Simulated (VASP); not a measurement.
A convergence study with VASP on SnTe (space group no. 225 when undisturbed): a few settings are varied, all else stays as given below, so the limit is that of these other settings. One atom is moved off its site, so that forces are finite.

```
CELL_PARAMETERS angstrom
      0.00000     3.14420     3.14420
      3.14420     0.00000     3.14420
      3.14420     3.14420     0.00000
ATOMIC_POSITIONS crystal
  Sn 0.00795 0.00795 0.99205
  Te 0.50000 0.50000 0.50000
```

Computed with PBEsol GGA, VASP's PBE PAW potentials (set 64) (plane waves; VASP 6.6.1). The last row used: 300 eV cut-off, 7×7×7 Γ-centred mesh, Fermi-Dirac smearing of 0.010 eV, potentials Sn_d Te.

Unless said otherwise, spin-orbit coupling is left out, though it shifts the bands of the heavy elements here. Gaps are read on the run's mesh. The 7×7×7 Γ-centred mesh misses the L point, near which SnTe has its band edges, so the gap shown is far too large.

| setting | E (eV/atom) | pressure (GPa) | largest force (eV/Å) | gap on the mesh (eV) | irreducible k-points |
|---|---|---|---|---|---|
| EDIFF = 1E-01 | -4.1721 | 0.87 | 0.009 | 0.677 | 40 |
| EDIFF = 1E-02 | -4.1719 | 2.71 | 0.008 | 0.676 | 40 |
| EDIFF = 1E-03 | -4.1715 | -0.34 | 0.011 | 0.677 | 40 |
| EDIFF = 1E-04 | -4.1716 | 0.05 | 0.009 | 0.677 | 40 |
| EDIFF = 1E-05 | -4.1716 | -0.29 | 0.009 | 0.677 | 40 |
| EDIFF = 1E-06 | -4.1716 | -0.26 | 0.009 | 0.677 | 40 |
| EDIFF = 1E-07 | -4.1716 | -0.24 | 0.009 | 0.677 | 40 |
| EDIFF = 1E-08 | -4.1716 | -0.24 | 0.009 | 0.677 | 40 |
| EDIFF = 1E-10 | -4.1716 | -0.24 | 0.009 | 0.677 | 40 |
| EDIFF = 1E-12 | -4.1716 | -0.24 | 0.009 | 0.677 | 40 |

The energy is within 0.001 eV/atom of its limit in every row, while the pressure scatters at loose thresholds and settles only from EDIFF = 1E-07 on.

Left out are rungs that failed or repeat a setting and relaxations that didn't move; long series are thinned to 24 rows.

The structure is a typed SnTe crystal (space group no. 225). The cell was not relaxed at this level, it is distorted from the ideal structure.
